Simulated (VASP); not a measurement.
The system is GaF.

```
CELL_PARAMETERS angstrom
0.00000 2.57696 2.57696
2.57696 0.00000 2.57696
2.57696 2.57696 0.00000
ATOMIC_POSITIONS crystal
Ga 0.25000 0.25000 0.25000
F 0.00000 0.00000 0.00000
```

The cell was built by a generator and needn't be a form met in nature.

- Program: VASP 6.6.1
- Task: relaxation of cell and atoms
- Functional: vdW-DF-cx
- Potentials or basis: VASP PAW PBE potentials, release 64 (Ga_d, F)
- Cutoff: 600 eV
- k mesh: 9 × 9 × 9
- Occupations: fermi-dirac, width 0.05 eV
- Spin: no spin polarisation

At the start: pressure 11.8 GPa; volume 17.11 Å³/atom.

Task: How do energy, volume and symmetry change on relaxing?

Result: Over 13 steps the energy falls by 142.0 meV/atom and the volume is 21.76 Å³/atom (+27.1 %); space group F-43m (No. 216, to 0.05 Å).

The path:
```csv
step,energy change (eV),largest force (eV/Å),pressure (GPa),volume (Å³)
1,0.0000,0.0000,11.81,34.23
2,-0.2652,0.0000,2.26,40.86
3,-0.2805,0.0000,-0.89,44.96
4,-0.2841,0.0000,-0.10,43.69
5,-0.2840,0.0000,0.16,43.49
6,-0.2840,0.0000,0.13,43.49
7,-0.2841,0.0000,0.07,43.50
8,-0.2841,0.0000,0.10,43.50
9,-0.2841,0.0000,0.11,43.50
10,-0.2841,0.0000,0.12,43.50
11,-0.2841,0.0000,0.12,43.50
12,-0.2841,0.0000,0.08,43.51
13,-0.2841,0.0000,0.07,43.52
```

Final structure:
```xyz
2
Lattice="0.0000 2.7917 2.7917 2.7917 0.0000 2.7917 2.7917 2.7917 0.0000" Properties=species:S:1:pos:R:3 pbc="T T T"
Ga    1.3959    1.3959    1.3959
F     0.0000    0.0000    0.0000
```

Caveat: the volume moved by over 15 % at a fixed basis, so the end points are rough; the PAW data sets were made with another functional, which shifts forces and pressure a little.

The vdW-DF-cx cell relaxation behind this (2 atoms in its input) took 7.9 min of wall time on one MPI rank of Intel Xeon Platinum 8259CL (Skylake/Cascade Lake). Launch command: `mpirun -np 1 vasp_std > vasp.out`. The host was shared with other jobs, which can slow a run.
